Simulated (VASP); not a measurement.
Calculation: PBE GGA with D3 dispersion (Becke-Johnson damping), VASP's PBE PAW potentials (set 64) (plane waves; VASP).

Input for VASP

### KPOINTS
```
k-points along high-symmetry lines
15
Line-mode
Reciprocal
  0.000000   0.000000   0.000000 ! GAMMA
  0.500000   0.000000   0.500000 ! X

  0.500000   0.000000   0.500000 ! X
  0.625000   0.250000   0.625000 ! U

  0.375000   0.375000   0.750000 ! K
  0.000000   0.000000   0.000000 ! GAMMA

  0.000000   0.000000   0.000000 ! GAMMA
  0.500000   0.500000   0.500000 ! L

  0.500000   0.500000   0.500000 ! L
  0.500000   0.250000   0.750000 ! W

  0.500000   0.250000   0.750000 ! W
  0.500000   0.000000   0.500000 ! X
```

**POSCAR**
```
Co
1
   -0.0000000000     1.7381369383     1.7381369383
    1.7381369383     0.0000000000     1.7381369383
    1.7381369383     1.7381369383     0.0000000000
Co
1
Direct
  0.0000000000   0.0000000000   0.0000000000
```

INCAR:
```
ISPIN  =  2
ISMEAR  =  0   ! Gaussian
LMAXMIX  =  4
SIGMA  =  0.05   ! width (eV)
ENCUT  =  400   ! plane-wave cut-off (eV)
LWAVE  =  F
LCHARG  =  F
ALGO  =  Normal
NELM  =  100   ! most electronic steps
EDIFF  =  1E-7
LORBIT  =  11   ! lm-projected
IVDW  =  12
SYSTEM  =  Co
ICHARG  =  11   ! fixed density
GGA  =  PE   ! PBE
MAGMOM  =  1.6
LASPH  =  T   ! aspherical one-centre terms
PREC  =  Accurate
LREAL  =  F   ! projection in real space or not
```

POTCAR, in this order: Co (PBE.64 set). Program: vasp_std. Read from the step before: CHGCAR.

The run wrote:

File OSZICAR:
```
       N       E                     dE             d eps       ncg     rms          rms(c)
DAV:   1     0.170658188505E+02    0.17066E+02   -0.36332E+03  3296   0.100E+03
DAV:   2    -0.718690103517E+01   -0.24253E+02   -0.22659E+02  3257   0.140E+02
DAV:   3    -0.752189100378E+01   -0.33499E+00   -0.33461E+00  3946   0.215E+01
DAV:   4    -0.752607206100E+01   -0.41811E-02   -0.41803E-02  4006   0.195E+00
DAV:   5    -0.752616832280E+01   -0.96262E-04   -0.96257E-04  4218   0.224E-01
DAV:   6    -0.752617090946E+01   -0.25867E-05   -0.25887E-05  4216   0.253E-02
DAV:   7    -0.752617096655E+01   -0.57088E-07   -0.56177E-07  3750   0.232E-03
   1 F= -.79572639E+01 E0= -.79565240E+01  d E =-.147991E-02  mag=     1.6070
```

OUTCAR:
```



 magnetization (x)

# of ion       s       p       d       tot
------------------------------------------
    1       -0.009  -0.035   1.871   1.828
```
(Selected blocks of OUTCAR.)

OUTCAR:
```
 val. band max:       11.0006117821   @ k =   0.0714   0.0000   0.0714

 cond. band min:      11.0295460253   @ k =   0.5000   0.2143   0.7143



 spin component 1

 k-point     1 :       0.0000    0.0000    0.0000
  band No.  band energies     occupation
      1       1.6143      1.00000
      2       8.0615      1.00000
      3       8.0615      1.00000
      4       8.0615      1.00000
      5       9.1723      1.00000
      6       9.1723      1.00000
      7      34.1403      0.00000
      8      38.7375      0.00000
      9      38.7375      0.00000

 k-point     2 :       0.0357    0.0000    0.0357
  band No.  band energies     occupation
      1       1.6839      1.00000
      2       8.0331      1.00000
      3       8.0835      1.00000
      4       8.0835      1.00000
      5       9.1462      1.00000
      6       9.1824      1.00000
      7      34.0407      0.00000
      8      38.2284      0.00000
      9      38.2897      0.00000

 k-point     3 :       0.0714    0.0000    0.0714
  band No.  band energies     occupation
      1       1.8910      1.00000
      2       7.9497      1.00000
      3       8.1488      1.00000
      4       8.1488      1.00000
      5       9.0703      1.00000
      6       9.2119      1.00000
      7      33.7767      0.00000
      8      37.1342      0.00000
      9      37.1597      0.00000

 k-point     4 :       0.1071    0.0000    0.1071
  band No.  band energies     occupation
      1       2.2296      1.00000
      2       7.8169      1.00000
      3       8.2562      1.00000
      4       8.2562      1.00000
      5       8.9524      1.00000
      6       9.2597      1.00000
      7      33.4218      0.00000
      8      35.8569      0.00000
      9      35.8586      0.00000

 k-point     5 :       0.1429    0.0000    0.1429
  band No.  band energies     occupation
      1       2.6884      1.00000
      2       7.6432      1.00000
...
```

The density is held fixed in this step, so its total energy and stress have no physical meaning.

The structure comes from a measured Co entry (Fm-3m) of the Crystallography Open Database, whose conditions weren't checked. It was relaxed first, which changed the volume by -6 %.
